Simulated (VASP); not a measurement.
An input for Quantum ESPRESSO's pw.x (written as the equivalent of a VASP run, and not itself run):

```
&CONTROL
  calculation = 'vc-relax'
  pseudo_dir = './pseudo'
  outdir = './out'
  tprnfor = .true.
  tstress = .true.
  nstep = 60
  forc_conv_thr = 0.00078
/
&SYSTEM
  ibrav = 0
  nat = 4
  ntyp = 2
  ecutwfc = 96
  occupations = 'smearing'
  smearing = 'methfessel-paxton'
  degauss = 0.00735
  input_dft = 'vdw-df-cx'
  nspin = 2
  starting_magnetization(1) = 0.36
/
&ELECTRONS
  conv_thr = 7.3e-08
  electron_maxstep = 100
/
&IONS
/
&CELL
/
ATOMIC_SPECIES
  Mn 54.938 Mn.upf
  Sb 121.760 Sb.upf
CELL_PARAMETERS angstrom
     1.9907005   -3.4479944   -0.0000000
     1.9907005    3.4479944    0.0000000
     0.0000000    0.0000000    5.5310968
ATOMIC_POSITIONS crystal
  Mn   0.0000000  0.0000000  0.5000000
  Mn   0.0000000  0.0000000  0.0000000
  Sb   0.3333330  0.6666670  0.2500000
  Sb   0.6666670  0.3333330  0.7500000
K_POINTS automatic
  8 8 5 0 0 0
```

Q: Write the VASP files for the same calculation (vdW-DF-cx).

A: Several could match; the one computed here: 
**KPOINTS**
```
Automatic
0
G
  8 8 5
0 0 0
```

INCAR:
```
# general
SYSTEM   = MnSb
PREC     = Accurate
ENCUT    = 520
LREAL    = .FALSE.
LASPH    = .TRUE.

# electronic loop
EDIFF    = 1E-6
NELM     = 100
ALGO     = Normal
LMAXMIX  = 4

# smearing
ISMEAR   = 1
SIGMA    = 0.1

# functional
GGA      = CX
LUSE_VDW = .TRUE.
AGGAC    = 0.0

# spin
ISPIN    = 2
MAGMOM   = 2*3.6 2*0.0

# ions
IBRION   = 2
NSW      = 60
ISIF     = 3
EDIFFG   = -0.02

# output
LWAVE    = .FALSE.
LCHARG   = .FALSE.
LORBIT   = 10
```

File POSCAR:
```
MnSb
1
    1.9907004547    -3.4479944037    -0.0000000000
    1.9907004547     3.4479944037     0.0000000000
    0.0000000000     0.0000000000     5.5310968142
Mn Sb
2 2
Direct
  0.0000000000   0.0000000000   0.5000000000
  0.0000000000   0.0000000000   0.0000000000
  0.3333330000   0.6666670000   0.2500000000
  0.6666670000   0.3333330000   0.7500000000
```

POTCAR, in this order: Mn_pv Sb (PBE.64 set). Program: vasp_std.

The two are equivalent in intent, not identical: the potentials are each code's own (VASP's PAW set, PseudoDojo norm-conserving files in pw.x), so ENCUT and ecutwfc are chosen apart and not converted; conv_thr bounds pw.x's estimated SCF error, while EDIFF bounds the energy change between steps; starting_magnetization is a fraction of the valence charge and MAGMOM a moment in μB, so they match only roughly; forc_conv_thr acts on force components and is met together with etot_conv_thr.

The compound is MnSb in the NiAs type structure. This run relaxes it. Symmetry was kept, so distortions that lower it aren't found. The start is the result of an earlier pass.
